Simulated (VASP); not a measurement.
# LiRh (P1) in VASP: single point with PBE

Aim: the single point of LiRh with PBE.

All numbers are computed with VASP 6.6.1; they aren't measurements. Logs are shortened: lines on timing, memory, paths and dates and some standing lists are left out, and cuts for length are marked.

## Step 1: The cell of the first run

The typed cell holds 4 atoms: a = 6.606 Å, b = 3.495 Å, c = 3.388 Å, α = 60.86°, β = 58.72°, γ = 57.33°.

## Step 2: Single point, PBE

File INCAR:

```
PREC = Accurate
ENCUT = 750
EDIFF = 1E-6
ISMEAR = -1
SIGMA = 0.15
LREAL = False
LASPH = True
NELM = 120
ALGO = Normal
ISIF = 2
LWAVE = False
LCHARG = False
GGA = PE
NBANDS = 26
GGA_COMPAT = False
```

File KPOINTS:

```
regular mesh
0
Gamma
  1 3 3
```

File POSCAR:

```
LiRh
1.0
    5.0791990649     -3.9682653337     -1.4474435592
    1.6185196394     -1.9477045530      2.4090679398
   -0.3664502261     -3.3669146791     -0.0824487116
Rh Li
2 2
Direct
    0.7958880000      0.3345930000      0.9358900000
    1.2896170000      0.4296430000      0.8771260000
    1.0309050000      0.9873980000      1.3628200000
    1.5289520000      0.9554560000      1.3557240000
```

Potentials or basis: VASP PAW PBE potentials, release 64 (Rh_pv, Li_sv).

Started as:

```sh
$ cat potpaw_PBE.64/Rh_pv/POTCAR potpaw_PBE.64/Li_sv/POTCAR > POTCAR
$ mpirun -np 1 vasp_std > vasp.out
```

OUTCAR:

```text
PREC = Accurate
   ENCUT = 750
   EDIFF = 1E-6
   ISMEAR = -1
   LREAL = False
   LASPH = True
   NELM = 120
   ISIF = 2
   GGA = PE

 ion  position               nearest neighbor table
   1  0.796  0.335  0.936-   3 2.14   3 2.19   4 2.23   4 2.47   4 2.64   3 2.79   2 3.08   2 3.20
                             2 3.28   2 3.35
   2  0.290  0.430  0.877-   4 2.26   3 2.34   4 2.34   3 2.44   3 2.46   4 2.46   1 3.08   1 3.20
                             1 3.28   1 3.35
   3  0.031  0.987  0.363-   1 2.14   1 2.19   2 2.34   2 2.44   2 2.46   1 2.79
   4  0.529  0.955  0.356-   1 2.23   2 2.26   2 2.34   2 2.46   1 2.47   1 2.64

  Warning from LATTYP: Got some problem with cell dimensions!
  Tried to take original basis but could not verify dimensions!
  LATTYP: Found a triclinic cell.
 ALAT       =     3.3878013541
 B/A-ratio  =     1.0293974728
 C/A-ratio  =     1.6355862843
 COS(alpha) =     0.0054003799
 COS(beta)  =     0.2996143351
 COS(gamma) =     0.4833997818

  Lattice vectors:

 A1 = (   0.3664502261,   3.3669146791,   0.0824487116)
 A2 = (   1.9849698655,   1.4192101261,   2.4915166514)
 A3 = (   3.8271296516,   1.3463538984,  -3.7740627874)

Analysis of symmetry for initial positions (statically):
=====================================================================
 Subroutine PRICEL returns:
 Original cell was already a primitive cell.

 Routine SETGRP: Setting up the symmetry group for a
 triclinic supercell.

 Subroutine GETGRP returns: Found  1 space group operations
 (whereof  1 operations were pure point group operations)
 out of a pool of  2 trial point group operations.

The static configuration has the point symmetry C_1 .

Analysis of symmetry for dynamics (positions and initial velocities):
=====================================================================
 Subroutine PRICEL returns:
 Original cell was already a primitive cell.

 Routine SETGRP: Setting up the symmetry group for a
 triclinic supercell.

 Subroutine GETGRP returns: Found  1 space group operations
 (whereof  1 operations were pure point group operations)
 out of a pool of  2 trial point group operations.

The dynamic configuration has the point symmetry C_1 .

 Subroutine INISYM returns: Found  1 space group operations
 (whereof  1 operations are pure point group operations),
 and found     1 'primitive' translations

----------------------------------------------------------------------------------------

                                     Primitive cell

  volume of cell :      53.9081

  direct lattice vectors                    reciprocal lattice vectors
     5.079199065 -3.968265334 -1.447443559     0.153440861 -0.013900657 -0.114326963
     1.618519639 -1.947704553  2.409067940     0.084333095 -0.017607533  0.344204056
    -0.366450226 -3.366914679 -0.082448712    -0.229631599 -0.270438760 -0.064369936

  length of vectors
     6.606094592  3.495249231  3.387801354     0.191854060  0.354821826  0.360570774

  position of ions in fractional coordinates (direct lattice)
     0.795888000  0.334593000  0.935890000
     0.289617000  0.429643000  0.877126000
     0.030905000  0.987398000  0.362820000
     0.528952000  0.955456000  0.355724000

  ion indices of the primitive-cell ions
   primitive index   ion index
                 1           1
                 2           2
                 3           3
                 4           4

----------------------------------------------------------------------------------------

 KPOINTS: regular mesh

Automatic generation of k-mesh.
 Grid dimensions read from file:
 generate k-points for:    1    3    3

 Generating k-lattice:

  Cartesian coordinates                     Fractional coordinates (reciprocal lattice)
     0.153440861 -0.013900657 -0.114326963     1.000000000  0.000000000 -0.000000000
     0.028111032 -0.005869178  0.114734685     0.000000000  0.333333333 -0.000000000
    -0.076543866 -0.090146253 -0.021456645    -0.000000000 -0.000000000  0.333333333

  Length of vectors
     0.191854060  0.118273942  0.120190258

  Shift w.r.t. Gamma in fractional coordinates (k-lattice)
     0.000000000  0.000000000  0.000000000

 Subroutine IBZKPT returns following result:
 ===========================================

 Found      5 irreducible k-points:

 Following reciprocal coordinates:
            Coordinates               Weight
  0.000000  0.000000  0.000000      1.000000
  0.000000  0.333333 -0.000000      2.000000
 -0.000000  0.000000  0.333333      2.000000
 -0.000000  0.333333  0.333333      2.000000
 -0.000000 -0.333333  0.333333      2.000000
   k-points           NKPTS =      5   k-points in BZ     NKDIM =      5   number of bands    NBANDS=     26
   number of dos      NEDOS =    301   number of ions     NIONS =      4
   total plane-waves  NPLWV =  57600
   dimension x,y,z NGX =    60 NGY =   32 NGZ =   30
   dimension x,y,z NGXF=   120 NGYF=   64 NGZF=   60
   ions per type =               2   2
   NGX,Y,Z   is equivalent  to a cutoff of  15.10, 15.22, 14.72 a.u.
   NGXF,Y,Z  is equivalent  to a cutoff of  30.20, 30.44, 29.44 a.u.
 SYSTEM =  unknown system
   PREC   = accura    normal or accurate (medium, high low for compatibility)
   ISTART =      0    job   : 0-new  1-cont  2-samecut
   ICHARG =      2    charge: 1-file 2-atom 10-const
   ISPIN  =      1    spin polarized calculation?
   LNONCOLLINEAR =      F non collinear calculations
   LSORBIT =      F    spin-orbit coupling
   LASPH  =      T    aspherical Exc in radial PAW
   ENCUT  =  750.0 eV  55.12 Ry    7.42 a.u.  14.75  7.80  7.56*2*pi/ulx,y,z
   NELM   =    120;   NELMIN=  2; NELMDL= -5     # of ELM steps
   EDIFF  = 0.1E-05   stopping-criterion for ELM
   LREAL  =      F    real-space projection
   EDIFFG = 0.1E-04   stopping-criterion for IOM
   NSW    =      0    number of steps for IOM
   IBRION =     -1    ionic relax: 0-MD 1-quasi-New 2-CG
   NFREE  =      0    steps in history (QN), initial steepest desc. (CG)
   ISIF   =      2    stress and relaxation
   ISYM   =      2    0-nonsym 1-usesym 2-fastsym
   POTIM  = 0.5000    time-step for ionic-motion
   TEBEG  =    0.0;   TEEND  =   0.0 temperature during run
   PSTRESS=    0.0 pullay stress
   NELECT =      36.0000    total number of electrons
   NUPDOWN=      -1.0000    fix difference up-down
   EMIN   =  10.00;   EMAX   =-10.00  energy-range for DOS
   EFERMI =   0.00;   METHOD = LEGACY
   ISMEAR =    -1;   SIGMA  =   0.15  broadening in eV -4-tet -1-fermi 0-gaus
   EFERMI_NEDOS =   21; number of points for ismear=-14 and -15
   IALGO  =     38    algorithm
   IMIX   =      4    mixing-type and parameters
     AMIX     =   0.40;   BMIX     =  1.00
     AMIX_MAG =   1.60;   BMIX_MAG =  1.00
  volume/ion in A,a.u.               =      13.48        90.95
  Fermi-wavevector in a.u.,A,eV,Ry     =   1.430949  2.704102 27.859500  2.047616
  Thomas-Fermi vector in A             =   2.550739
   LORBIT       =      0    0 simple, 1 ext, 2 COOP (PROOUT), +10 PAW based schemes
   GGA     = PE    functional components
   LHFCALC =     F    Hartree Fock is set to
   AEXX    =    0.0000 exact exchange contribution
   IVDW    =     0    specifies the selected vdW correction
   LEPSILON=     F    determine dielectric tensor
   LRPA    =     F    only Hartree local field effects (RPA)
 non-spin polarized calculation
  energy-cutoff  :      750.00
  volume of cell :       53.91
 maximum number of plane-waves:      2523
 NGX is ok and might be reduce to    60
   NGX = 29   NGY = 15   NGZ = 15

 number of electron      36.0000000 magnetization

 Free energy of the ion-electron system (eV)
  ---------------------------------------------------
  ext. energy  EPLUGINS =         0.00000000
  ---------------------------------------------------
  free energy    TOTEN  =       -15.80209110 eV

  energy without entropy =      -15.37596643  energy(sigma->0) =      -15.58902877

 E-fermi :   5.6127     XC(G=0): -11.2356

 val. band max:        5.5148725365   @ k =   0.0000   0.0000   0.0000
 cond. band min:       5.6841975059   @ k =   0.0000   0.0000   0.0000
 fundamental gap:      0.1693249694
 Fermi energy:         5.6126772040

 k-point     1 :       0.0000    0.0000    0.0000
  band No.  band energies     occupation
      1     -39.8178      2.00000
      2     -39.6762      2.00000
      3     -39.4473      2.00000
      4     -39.4389      2.00000
      5     -39.4270      2.00000
      6     -39.4041      2.00000
      7     -38.6406      2.00000
      8     -38.5639      2.00000
      9       1.0202      2.00000
     10       2.2777      2.00000
     11       3.7833      1.99999
     12       3.9045      1.99998
     13       4.0298      1.99995
     14       4.1965      1.99984
     15       4.4423      1.99918
     16       4.7439      1.99391
     17       5.0584      1.95153
     18       5.5149      1.31494
     19       5.6842      0.76602
     20       7.2644      0.00003
     21       8.8827      0.00000
     22      16.2452      0.00000
     23      16.4557      0.00000
     24      16.6930      0.00000
     25      17.4321      0.00000
     26      17.7311      0.00000

 k-point     2 :       0.0000    0.3333   -0.0000
  band No.  band energies     occupation
      1     -39.7688      2.00000
      2     -39.6975      2.00000
      3     -39.5274      2.00000
      4     -39.4480      2.00000
      5     -39.4314      2.00000
      6     -39.4105      2.00000
      7     -38.6073      2.00000
      8     -38.5741      2.00000
      9       2.0758      2.00000
     10       3.1266      2.00000
     11       3.5253      2.00000
     12       3.8342      1.99999
     13       4.0775      1.99993
     14       4.4753      1.99898
     15       4.7550      1.99345
     16       4.9990      1.96712
     17       5.2394      1.84670
     18       5.3715      1.66630
     19       5.7365      0.60920
     20       7.0193      0.00017
     21      10.7555      0.00000
     22      11.2080      0.00000
     23      12.8059      0.00000
     24      12.9466      0.00000
     25      18.2521      0.00000
     26      18.6618      0.00000

 k-point     3 :      -0.0000    0.0000    0.3333
  band No.  band energies     occupation
      1     -39.7675      2.00000
      2     -39.6884      2.00000
      3     -39.5510      2.00000
      4     -39.4537      2.00000
      5     -39.4481      2.00000
      6     -39.4111      2.00000
      7     -38.5994      2.00000
      8     -38.5570      2.00000
      9       2.0770      2.00000
     10       3.1973      2.00000
     11       3.5133      2.00000
     12       3.7977      1.99999
     13       4.2285      1.99980
     14       4.5707      1.99808
     15       4.7835      1.99208
     16       4.9963      1.96769
     17       5.2656      1.82006
     18       5.4012      1.60750
     19       5.7052      0.70115
     20       7.1784      0.00006
     21      10.8528      0.00000
     22      11.3317      0.00000
     23      12.4359      0.00000
     24      13.0847      0.00000
     25      17.3957      0.00000
     26      18.1650      0.00000

 k-point     4 :      -0.0000    0.3333    0.3333
  band No.  band energies     occupation
      1     -39.7796      2.00000
      2     -39.7039      2.00000
      3     -39.5039      2.00000
      4     -39.4594      2.00000
      5     -39.4495      2.00000
      6     -39.4202      2.00000
      7     -38.5950      2.00000
      8     -38.5644      2.00000
      9       2.7016      2.00000
     10       3.1130      2.00000
     11       3.4260      2.00000
     12       3.9118      1.99998
     13       4.0117      1.99995
     14       4.4149      1.99932
     15       4.6369      1.99701
     16       5.1174      1.92899
     17       5.2155      1.86772
     18       5.3809      1.64851
     19       5.4288      1.54628
     20       6.5459      0.00396
     21      10.1050      0.00000
     22      12.7647      0.00000
     23      13.6898      0.00000
     24      14.9895      0.00000
     25      15.4431      0.00000
     26      16.9351      0.00000

 k-point     5 :      -0.0000   -0.3333    0.3333
  band No.  band energies     occupation
      1     -39.7513      2.00000
      2     -39.7086      2.00000
      3     -39.5276      2.00000
      4     -39.4743      2.00000
      5     -39.4530      2.00000
      6     -39.4383      2.00000
      7     -38.5826      2.00000
      8     -38.5649      2.00000
      9       2.8971      2.00000
     10       3.1344      2.00000
     11       3.7010      1.99999
     12       4.0654      1.99993
     13       4.1654      1.99987
     14       4.2865      1.99971
     15       4.6094      1.99751
     16       4.7419      1.99400
     17       5.4489      1.49752
     18       5.5068      1.33882
     19       7.7006      0.00000
     20       8.2312      0.00000
     21       8.6894      0.00000
     22       9.6766      0.00000
     23      12.2189      0.00000
     24      12.5767      0.00000
     25      14.7290      0.00000
     26      15.4216      0.00000

------------------------ aborting loop because EDIFF is reached ----------------------------------------

  FORCE on cell =-STRESS in cart. coord.  units (eV):
  Direction    XX          YY          ZZ          XY          YZ          ZX
  --------------------------------------------------------------------------------------
  -------------------------------------------------------------------------------------
  Total       -1.4173275      3.1786002      0.2595600      0.4042082      0.1136142      0.9708297
  in kB      -42.1236914     94.4696087      7.7142532     12.0132732      3.3766705     28.8535500
  external PRESSURE =      20.0200568 kB  Pullay stress =       0.0000000 kB

 VOLUME and BASIS-vectors are now :
 -----------------------------------------------------------------------------
  energy-cutoff  :      750.00
  volume of cell :       53.91
      direct lattice vectors                 reciprocal lattice vectors
     5.079199065 -3.968265334 -1.447443559     0.153440861 -0.013900657 -0.114326963
     1.618519639 -1.947704553  2.409067940     0.084333095 -0.017607533  0.344204056
    -0.366450226 -3.366914679 -0.082448712    -0.229631599 -0.270438760 -0.064369936

 POSITION                                       TOTAL-FORCE (eV/Angst)
 -----------------------------------------------------------------------------------
      4.24106     -6.96104     -0.42311         0.436671      0.173001      1.674271
      1.84499     -4.93930      0.54352         0.108773      0.195225      0.810433
      1.62214     -3.26738      2.30406         0.011139     -0.133819     -1.435206
      4.10272     -5.15766      1.50680        -0.556583     -0.234408     -1.049497
 -----------------------------------------------------------------------------------
    total drift:                                0.000228     -0.000056     -0.000244

  FREE ENERGIE OF THE ION-ELECTRON SYSTEM (eV)
  ---------------------------------------------------
  free  energy   TOTEN  =       -15.8020911020 eV

  energy  without entropy=      -15.3759664344  energy(sigma->0) =      -15.58902877
```

Run time: 39 s. Hardware: 1 thread of Intel Xeon 8259CL, shared host; peak memory 0.22 GiB.

Results:

```yaml
Free_energy: -15.8021 eV
Pressure: 2.0 GPa
Largest_force: 1.739 eV/Å
Band_gap_on_the_k_mesh: zero (band 18 reaches 5.51 eV, above the bottom of band 19 at 5.43 eV)
```

Forces in eV/Å, atoms in the order of the input:
```
Rh   0.437  0.173  1.674
Rh   0.109  0.195  0.810
Li   0.011 -0.134 -1.435
Li  -0.557 -0.234 -1.049
```

Caveat: the k points lie up to 1.21 Å⁻¹ apart; forces of over 1 eV/Å act on the atoms, so gaps and moduli don't describe the material at rest.
